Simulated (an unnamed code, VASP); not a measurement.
# Cross-check of SiBr (honeycomb Si sheet capped with Br on both sides) between VASP and the unnamed code

Aim: how closely do two programs agree when they are given the same cell, functional and k mesh? The structure shown is the start of the unnamed-code relaxation below; VASP solves that cell, so the two are compared at the walk's first step.

Main program and level: unnamed code; plane waves, with VASP 6.6.1 beside it; PBE.

### Step 1. The starting structure

The cell holds 4 atoms: 2 Si and 2 Br. Its edges and angles: a = 3.976 Å, b = 3.976 Å, c = 18.120 Å, α = 90.0°, β = 90.0°, γ = 120.0°. As first built, before any earlier steps moved the atoms or strained the cell (in the runner's words): own sheet built from covalent radii; start for a relaxation. Vacuum lies along c.

### Step 2. The unnamed code: relaxation, PBE

The unnamed code runs on its default PAW (the set named soft_2) files.

The two programs are compared at the cell with which this relaxation starts, whose forces are those of its first step.

File input.yaml:

```yaml
crystal:
  lattice:
    - [3.9771228103, 0.0, 0.0]
    - [-1.9885614051, 3.4442893877, 0.0]
    - [0.0, 0.0, 18.12]
  atoms:
    - { symbol: Si, position: [0.3333333333, 0.6666666667, 0.5194411581] }
    - { symbol: Si, position: [0.6666666667, 0.3333333333, 0.4805588419] }
    - { symbol: Br, position: [0.3333333333, 0.6666666667, 0.6436110778] }
    - { symbol: Br, position: [0.6666666667, 0.3333333333, 0.3563889222] }
kpoints:
  mp_grid: { grid: [7, 7, 1] }
scf:
  occupations: { method: fermi_dirac, width: 0.05 }
  max_iter: 100
hamiltonian:
  xc: pbe
relax:
  adjacent_minimum: "off"
  f_tol: 0.01
  max_steps: 60
  cell: { fix: [c, alpha, beta] }
```

Started as:

```console
$ dft run input.yaml --threads 4 --pin off --max-ram 10240MiB --backend cpu --events-out ev --progress --plain --runs-dir out
```

Numbers of over 12 decimals in the logs are rounded to 6 here.

Log:

```text
Engine: dft, aarch64-unknown-linux-gnu
Pseudopotentials: kind: paw
Pseudopotential: Si, paw, valence charge 4, recommended cutoff 420 eV (normal), Si.paw
Pseudopotential: Br, paw, valence charge 7, recommended cutoff 420 eV (normal), Br.paw
Functional definition: PBE
  parameter kappa = 0.804
  parameter beta = 0.066725
  exchange = pbe_x(kappa = kappa, mu = beta*pi^2/3)
  correlation = pbe_c(beta = beta)
Crystal: 4 atoms, lattice volume = 248.214 Å³
Basis set: ecut = 420 eV, 4861 PW (Γ), exchange–correlation on 54×54×250 points (8 copies of the dense FFT grid, shifted against one another)
Bands: 15, of which v1, the nominal top of the filled ones, is band 11 counted from 1 (10 counted from 0)
Symmetry: 12 space group operations
Space group: P-3m1 (ITA 164), of the structure as read, at distance tolerance 6.3e-5 Å
k-points: 8 of 49
Non-local potential: Si, projectors of the file, l = 0: 2, l = 1: 2, l = 2: 2
Non-local potential: Br, projectors of the file, l = 0: 2, l = 1: 2, l = 2: 2
PAW form: soft (Blöchl's): semilocal exchange-correlation on the pseudo side does not see the compensation charge
PAW one-centre angular grid: Si, 110 points (default); XC on 64 Gauss nodes
PAW one-centre angular grid: Br, 110 points (default); XC on 64 Gauss nodes
Initial density: superposition of atomic densities (neutral atoms: chi_scale 0, normalization atom), corrected by the library's trained network
Initial wavefunctions: pseudopotential atomic-orbital guess
Functional: x = pbe(κ = 0.804, μ = 0.219515), c = pbe(β = 0.066725)
SCF iter   1: F=—  HF=-6839.712073 eV  |F-HF|=—  |Δ(HF+E_count)|=         —  Δρ=1.05e-3  dr2=3.68e-3  ethr=1.77e-3  ⟨swp⟩=9.0  Hψ=974  notcnv=0
preconditioner: auto → none  [insulator: Δε(μ)=1.196 eV  Ē_g=9.335 eV  σ=0.050 eV  W_gap=1.00  n_scr=10 (ndim 8)  ℏωp=11.1 eV  f_vac=0.518  D(μ)=0.00/eV (n_scr^D=0)  ε∞_Penn≈2.4]
SCF iter   2: F=—  HF=-6839.711586 eV  |F-HF|=—  |Δ(HF+E_count)|=   4.87e-4  Δρ=4.21e-4  dr2=6.07e-4  ethr=1.67e-5  ⟨swp⟩=2.2  Hψ=285  notcnv=0
SCF iter   3: F=—  HF=-6839.712140 eV  |F-HF|=—  |Δ(HF+E_count)|=   5.54e-4  Δρ=2.70e-4  dr2=1.00e-3  ethr=2.76e-6  ⟨swp⟩=2.1  Hψ=187  notcnv=0
SCF iter   4: F=—  HF=-6839.711943 eV  |F-HF|=—  |Δ(HF+E_count)|=   1.97e-4  Δρ=9.17e-5  dr2=1.51e-5  ethr=2.76e-6  ⟨swp⟩=2.2  Hψ=172  notcnv=0
SCF iter   5: F=—  HF=-6839.712050 eV  |F-HF|=—  |Δ(HF+E_count)|=   1.07e-4  Δρ=2.18e-5  dr2=3.24e-6  ethr=6.87e-8  ⟨swp⟩=2.4  Hψ=215  notcnv=0
SCF iter   6: F=-6839.712051 eV  HF=-6839.712051 eV  |F-HF|=1.57e-8  |Δ(HF+E_count)|=   1.19e-6  Δρ=4.36e-6  dr2=8.32e-8  ethr=4.55e-10  ⟨swp⟩=4.2  Hψ=617  notcnv=0
SCF 1 converged in 6 iterations: F = -6839.712051 eV  dr2 = 8.32e-8
  greatest PAW one-centre occupation: 0.918 electrons in one spin orbital (limit 2), on the Br atom at site 3 (counted from 0), in its partial waves of l = 0
relax step   1: F+E_penalty+E_count = -6839.71205131 eV  Δ(F+E_penalty+E_count) = +0.000e0 eV  max|allowed force component| = 1.996e-2 eV/Å  Δτ_max = 0.0000 Å  P = -0.002 GPa  Ω = 248.214 Å³  fix = [c, alpha, beta]  reactions: c +0.010 GPa  (6 SCF iters, dr2 threshold 1.00e-7 eV, accepted)
[...]
relax step   2: F+E_penalty+E_count = -6839.71206539 eV  Δ(F+E_penalty+E_count) = -1.408e-5 eV  max|allowed force component| = 1.171e-2 eV/Å  Δτ_max = 0.0031 Å  P = -0.013 GPa  Ω = 247.920 Å³  energy of the carried Pulay correction = +1.167e-5 eV  fix = [c, alpha, beta]  reactions: c -0.041 GPa  (5 SCF iters, dr2 threshold 2.49e-8 eV, accepted)
[...]
relax step   3: F+E_penalty+E_count = -6839.71209704 eV  Δ(F+E_penalty+E_count) = -3.165e-5 eV  max|allowed force component| = 1.223e-3 eV/Å  Δτ_max = 0.0018 Å  P = -0.003 GPa  Ω = 248.037 Å³  energy of the carried Pulay correction = +7.013e-6 eV  fix = [c, alpha, beta]  reactions: c -0.005 GPa  (5 SCF iters, dr2 threshold 8.57e-9 eV, accepted)
[...]
relax step   4: F+E_penalty+E_count = -6839.71209456 eV  Δ(F+E_penalty+E_count) = +2.483e-6 eV  max|allowed force component| = 1.195e-3 eV/Å  Δτ_max = 0.0000 Å  P = -0.003 GPa  Ω = 248.037 Å³  fix = [c, alpha, beta]  reactions: c -0.004 GPa  stress off target by 2.21e-3 GPa on what of the cell is left free  SCF on the basis re-selected at this cell (its energy is not comparable with the rows above)  (5 SCF iters)
basis re-selected at this cell: Δ(F+E_penalty+E_count) = +2.483e-6 eV, ΔP = +0.000 GPa vs the last step (what re-selecting the basis moved, of the pressure what is left beyond the Pulay correction that the steps carried, after the strain that the cell walked since its last selection, with what the two solves' SCF thresholds leave and, on support functions, any second-order correction that the steps lacked; it is no m [...]
SCF converged after 5 iterations
Free energy (F): -6839.712095 eV
Harris-Foulkes:  -6839.712095 eV  (|F-HF|=2.46e-11)
Internal energy: -6839.712094 eV  (E = F + TS)
E sigma→0 (E₀):  -6839.712094 eV
Entropy (-TS):   -0.000001 eV (-0.000 meV/atom)
Fermi energy:    -0.886873 eV
--- Per-component energies (eV) ---
  E_band       = -158.446567
  E_kinetic    = 345.550824
  E_local      = -3877.566136  (includes V_loc(G=0)·N_el)
  E_nonlocal   = 191.752636
  E_hartree    = 1754.112075
  E_xc         = -637.608916
  E_vxc        = -298.252703  (∫ρ·V_xc dr)
  E_paw        = -5518.790025  (= ΣΔE_a)
  E_vpaw       = -28.155518  (= ΣTr[D̂ρ^β])
  E_aug_tail   = 0.000013  (compensation charges beyond the density's cutoff)
  E_ewald      = 902.837435
  E_smearing   = -0.000001  (= −TS)
  E_closure    = 0.000000  (closes the sum)
  Σ components = -6839.712095   (vs F -6839.712095, Δ=0.00e0)
--- Forces (eV/Å), atoms counted from 1 ---
  atom   1  Si     0.00000000     0.00000000     0.00077610
  atom   2  Si    -0.00000000    -0.00000000    -0.00077610
  atom   3  Br    -0.00000000    -0.00000000    -0.00119533
  atom   4  Br     0.00000000     0.00000000     0.00119533
  max |Σ_I F_I| component: 1.85e-17 eV/Å
--- Stress (GPa, compression-positive) ---
       -0.002206       0.000000       0.000000
       -0.000000      -0.002206      -0.000000
        0.000000      -0.000000      -0.003625
  P = ⅓ Tr σ = -0.0027 GPa (-0.027 kbar)
--- Relaxed structure (3 steps of the walk, 3 accepted, 1 SCFs on fresh bases) ---
  F+E_penalty+E_count = -6839.71209456 eV   max|allowed force component| = 1.195e-3 eV/Å   (the final SCF, on the basis selected at the relaxed cell)
  cell:  # Å, volume = 248.0374 Å³
    - [3.975705, -2.885720942123727e-11, 0]
    - [-1.987853, 3.443062, 0]
    - [0, 0, 18.12]
  atoms:
    - { symbol: Si, position: [0.333333, 0.666667, 0.519532] }
    - { symbol: Si, position: [0.666667, 0.333333, 0.480468] }
    - { symbol: Br, position: [0.333333, 0.666667, 0.643686] }
    - { symbol: Br, position: [0.666667, 0.333333, 0.356314] }
```

Run time: 1.9 s. Hardware: 4 threads of Arm Neoverse V2, shared host; peak memory 0.46 GiB.

### Step 3. VASP: single point, PBE, start cell

The same cell, functional, mesh and smearing now go to VASP, with its own data sets.

Lines of VASP's logs that name or quote its potential files are left out.

File INCAR:

```
ALGO = Normal
EDIFF = 1E-6
ENCUT = 520
GGA = PE
ISIF = 2
ISMEAR = -1
LASPH = True
LCHARG = False
LREAL = False
LWAVE = False
NBANDS = 19
NELM = 80
PREC = Accurate
SIGMA = 0.05
```

File POSCAR:

```
SiBr
1.0
    3.9757051630      0.0000000000      0.0000000000
   -1.9878525815      3.4430616692      0.0000000000
    0.0000000000      0.0000000000     18.1200000000
Si Br
2 2
Direct
    0.3333333333      0.6666666667      0.5195315846
    0.6666666667      0.3333333333      0.4804684154
    0.3333333333      0.6666666667      0.6436863596
    0.6666666667      0.3333333333      0.3563136404
```

File KPOINTS:

```
k-points
0
Gamma
  7 7 1
```

PAW data sets: Si and Br (PBE family, release 64).

Started as:

```console
$ mpirun -np 1 vasp_std > vasp.out
```

Log:

```text
[banner, memory and clock lines left out]
POSCAR found type information on POSCAR SiBr
 POSCAR found :  2 types and       4 ions
 LDA part: xc-table for (Slater+PW92), standard interpolation
 POSCAR, INCAR and KPOINTS ok, starting setup
 FFT: planning ... GRIDC
 FFT: planning ... GRID_SOFT
 FFT: planning ... GRID
 WAVECAR not read
 entering main loop
N       E                     dE             d eps       ncg     rms          rms(c)
DAV:   1     0.142018490894E+03    0.14202E+03   -0.74588E+03   304   0.850E+02
DAV:   2     0.250305811742E+01   -0.13952E+03   -0.13479E+03   417   0.157E+02
DAV:   3    -0.156657304313E+02   -0.18169E+02   -0.18044E+02   359   0.612E+01
DAV:   4    -0.160559731195E+02   -0.39024E+00   -0.38998E+00   404   0.111E+01
DAV:   5    -0.160630351706E+02   -0.70621E-02   -0.70616E-02   429   0.147E+00    0.812E+00
DAV:   6    -0.159169221919E+02    0.14611E+00   -0.11169E-01   378   0.154E+00    0.472E+00
DAV:   7    -0.158584411355E+02    0.58481E-01   -0.15740E-01   402   0.197E+00    0.454E-01
DAV:   8    -0.158592579583E+02   -0.81682E-03   -0.14246E-02   388   0.630E-01    0.274E-01
DAV:   9    -0.158593027158E+02   -0.44758E-04   -0.64172E-04   445   0.143E-01    0.144E-01
DAV:  10    -0.158593532574E+02   -0.50542E-04   -0.29781E-04   388   0.979E-02    0.823E-02
DAV:  11    -0.158593334403E+02    0.19817E-04   -0.20039E-04   378   0.721E-02    0.373E-02
DAV:  12    -0.158594031816E+02   -0.69741E-04   -0.35064E-05   341   0.359E-02    0.184E-02
DAV:  13    -0.158595030282E+02   -0.99847E-04   -0.56921E-05   349   0.323E-02    0.159E-02
DAV:  14    -0.158595834101E+02   -0.80382E-04   -0.17839E-05   360   0.172E-02    0.486E-03
DAV:  15    -0.158596145654E+02   -0.31155E-04   -0.51768E-06   382   0.874E-03    0.476E-03
DAV:  16    -0.158597103845E+02   -0.95819E-04   -0.37080E-06   380   0.853E-03    0.361E-03
DAV:  17    -0.158597321111E+02   -0.21727E-04   -0.54163E-07   338   0.381E-03    0.156E-03
DAV:  18    -0.158597580189E+02   -0.25908E-04   -0.17332E-06   355   0.449E-03    0.126E-03
DAV:  19    -0.158597609203E+02   -0.29014E-05   -0.11559E-07   319   0.176E-03    0.362E-04
DAV:  20    -0.158597614423E+02   -0.52198E-06   -0.26908E-08   317   0.769E-04
   1 F= -.15859761E+02 E0= -.15859761E+02  d E =-.510677E-06
```

OUTCAR, selected parts (step 3):

```text
 ion  position               nearest neighbor table
   1  0.333  0.667  0.520-   3 2.25   2 2.40   2 2.40   2 2.40
   2  0.667  0.333  0.480-   4 2.25   1 2.40   1 2.40   1 2.40
   3  0.333  0.667  0.644-   1 2.25
   4  0.667  0.333  0.356-   2 2.25

----------------------------------------------------------------------------------------

  volume of cell :     248.0374

  direct lattice vectors                    reciprocal lattice vectors
     3.975705163  0.000000000  0.000000000     0.251527706  0.145219589  0.000000000
    -1.987852582  3.443061669  0.000000000     0.000000000  0.290439178  0.000000000
     0.000000000  0.000000000 18.120000000     0.000000000  0.000000000  0.055187638

 Following reciprocal coordinates:
            Coordinates               Weight
  0.000000  0.000000  0.000000      1.000000
  0.142857 -0.000000  0.000000      6.000000
  0.285714 -0.000000  0.000000      6.000000
  0.428571 -0.000000  0.000000      6.000000
  0.142857  0.142857  0.000000      6.000000
  0.285714  0.142857  0.000000     12.000000
  0.428571  0.142857  0.000000      6.000000
  0.285714  0.285714  0.000000      6.000000
   k-points           NKPTS =      8   k-points in BZ     NKDIM =      8   number of bands    NBANDS=     19
   number of dos      NEDOS =    301   number of ions     NIONS =      4
   total plane-waves  NPLWV = 126000
   dimension x,y,z NGX =    30 NGY =   30 NGZ =  140
   dimension x,y,z NGXF=    60 NGYF=   60 NGZF=  280
   ions per type =               2   2
   NGX,Y,Z   is equivalent  to a cutoff of  12.54, 12.54, 12.84 a.u.
   NGXF,Y,Z  is equivalent  to a cutoff of  25.09, 25.09, 25.69 a.u.
 SYSTEM =  unknown system
   PREC   = accura    normal or accurate (medium, high low for compatibility)
   ISTART =      0    job   : 0-new  1-cont  2-samecut
   ICHARG =      2    charge: 1-file 2-atom 10-const
   ISPIN  =      1    spin polarized calculation?
[...]
ISMEAR =    -1;   SIGMA  =   0.05  broadening in eV -4-tet -1-fermi 0-gaus
   EFERMI_NEDOS =   21; number of points for ismear=-14 and -15
   IALGO  =     38    algorithm
   IMIX   =      4    mixing-type and parameters
     AMIX     =   0.40;   BMIX     =  1.00
     AMIX_MAG =   1.60;   BMIX_MAG =  1.00
  volume/ion in A,a.u.               =      62.01       418.46
  Fermi-wavevector in a.u.,A,eV,Ry     =   0.730090  1.379671  7.252342  0.533032
  Thomas-Fermi vector in A             =   1.821974
   LORBIT       =      0    0 simple, 1 ext, 2 COOP (PROOUT), +10 PAW based schemes
   GGA     = PE    functional components
   LHFCALC =     F    Hartree Fock is set to
   AEXX    =    0.0000 exact exchange contribution
   IVDW    =     0    specifies the selected vdW correction
   LEPSILON=     F    determine dielectric tensor
   LRPA    =     F    only Hartree local field effects (RPA)
 non-spin polarized calculation
  energy-cutoff  :      520.00
  volume of cell :      248.04
 maximum number of plane-waves:      6709
 NGX is ok and might be reduce to    30
   NGX = 15   NGY = 15   NGZ = 67

 number of electron      22.0000004 magnetization

 Free energy of the ion-electron system (eV)
  ---------------------------------------------------
  PAW double counting   =      1600.96606428    -1553.84111514
  entropy T*S    EENTRO =        -0.00000051
  ext. energy  EPLUGINS =         0.00000000
  ---------------------------------------------------
  free energy    TOTEN  =       -15.85976144 eV

  energy without entropy =      -15.85976093  energy(sigma->0) =      -15.85976119

 E-fermi :  -1.4701

 val. band max:       -2.0850978926   @ k =   0.0000   0.0000   0.0000
 cond. band min:      -0.8916878906   @ k =   0.0000   0.0000   0.0000
 fundamental gap:      1.1934100020
 Fermi energy:        -1.4701258726

 k-point     1 :       0.0000    0.0000    0.0000
  band No.  band energies     occupation
      1     -17.1625      2.00000
      2     -17.0328      2.00000
      3     -12.2061      2.00000
      4      -7.6785      2.00000
      5      -5.5213      2.00000
      6      -4.0840      2.00000
      7      -4.0840      2.00000
      8      -3.5947      2.00000
      9      -3.5947      2.00000
     10      -2.0851      1.99999
     11      -2.0851      1.99999
     12      -0.8917      0.00002
     13       0.4533      0.00000
     14       1.2407      0.00000
     15       1.2407      0.00000
     16       2.7107      0.00000
     17       3.4896      0.00000
     18       3.5797      0.00000
     19       4.1580      0.00000

 k-point     2 :       0.1429   -0.0000    0.0000
  band No.  band energies     occupation
      1     -17.1113      2.00000
      2     -16.9941      2.00000
      3     -12.0166      2.00000
      4      -7.6718      2.00000
      5      -5.5504      2.00000
      6      -4.9009      2.00000
      7      -4.2843      2.00000
      8      -3.9308      2.00000
      9      -3.6605      2.00000
     10      -2.9683      2.00000
     11      -2.2891      2.00000
     12      -0.2767      0.00000
     13       0.6332      0.00000
     14       1.7304      0.00000
     15       1.9409      0.00000
     16       2.8573      0.00000
     17       3.6427      0.00000
     18       3.9446      0.00000
     19       4.2696      0.00000

 k-point     3 :       0.2857   -0.0000    0.0000
  band No.  band energies     occupation
      1     -16.9907      2.00000
      2     -16.9065      2.00000
      3     -11.4654      2.00000
      4      -7.9300      2.00000
      5      -6.1277      2.00000
      6      -5.6429      2.00000
      7      -4.6666      2.00000
      8      -4.5069      2.00000
      9      -3.9625      2.00000
     10      -3.8166      2.00000
     11      -2.6060      2.00000
     12      -0.2758      0.00000
     13       0.5994      0.00000
     14       2.3237      0.00000
     15       3.4016      0.00000
     16       3.9671      0.00000
     17       3.9711      0.00000
     18       4.2874      0.00000
     19       4.8736      0.00000

------------------------ aborting loop because EDIFF is reached ----------------------------------------

  FORCE on cell =-STRESS in cart. coord.  units (eV):
  Direction    XX          YY          ZZ          XY          YZ          ZX
  --------------------------------------------------------------------------------------
  augment   -24.46693   -24.46694   -21.64901    -0.00001    -0.00000     0.00000
  -------------------------------------------------------------------------------------
  Total       -0.0217007     -0.0217007     -0.0214427      0.0000000      0.0000000      0.0000000
  in kB       -0.1401737     -0.1401737     -0.1385074      0.0000000      0.0000000      0.0000000
  external PRESSURE =      -0.1396182 kB  Pullay stress =       0.0000000 kB

 VOLUME and BASIS-vectors are now :
 -----------------------------------------------------------------------------
  energy-cutoff  :      520.00
  volume of cell :      248.04
      direct lattice vectors                 reciprocal lattice vectors
     3.975705163  0.000000000  0.000000000     0.251527706  0.145219589  0.000000000
    -1.987852582  3.443061669  0.000000000     0.000000000  0.290439178  0.000000000
     0.000000000  0.000000000 18.120000000     0.000000000  0.000000000  0.055187638

 POSITION                                       TOTAL-FORCE (eV/Angst)
 -----------------------------------------------------------------------------------
     -0.00000      2.29537      9.41391        -0.000000     -0.000000      0.002381
      1.98785      1.14769      8.70609        -0.000000     -0.000000     -0.002381
     -0.00000      2.29537     11.66360         0.000000      0.000000     -0.003554
      1.98785      1.14769      6.45640        -0.000000     -0.000000      0.003554
 -----------------------------------------------------------------------------------
    total drift:                                0.000000     -0.000000     -0.000000

  FREE ENERGIE OF THE ION-ELECTRON SYSTEM (eV)
  ---------------------------------------------------
  free  energy   TOTEN  =       -15.8597614423 eV

  energy  without entropy=      -15.8597609316  energy(sigma->0) =      -15.85976119

[... 5 further parts left out ...]
```

### Step 4. Comparison

Known differences besides the potentials themselves: the cutoff is 420 eV in the unnamed code and 520 eV in VASP. Total energies have different zeros and are not compared.

The largest component of a force difference here is 18 meV/Å. Where the cell holds vacuum, a pressure given here is an average over it and none of the material.

### Step 5. Results

* r.m.s. force difference (single point, PBE, start cell): 7.4 meV/Å

What this shows: The r.m.s. force difference is 7.4 meV/Å (single point, PBE, start cell), within the 12 meV/Å picked in this series as the mark of a large difference. 1 further pair of this series is not shown here. Such differences can come from data sets, numerical settings and the points named under the comparisons, not from the functional's error against experiment.

[Lines on the potential files, build, host, timing and source positions are cut from VASP's logs without a mark.]

[Logs are printed without paths, hosts, clocks, repeated set-up lines and the standing remarks that a program may print on its own settings, such as how far it seeks lower states.]

[Hosts, paths, dates, database ids (printed as entryN), source tags and the programs' standing remarks are cut or masked in the printed files.]

[VASP runs that did not converge can be left out without a line of their own.]
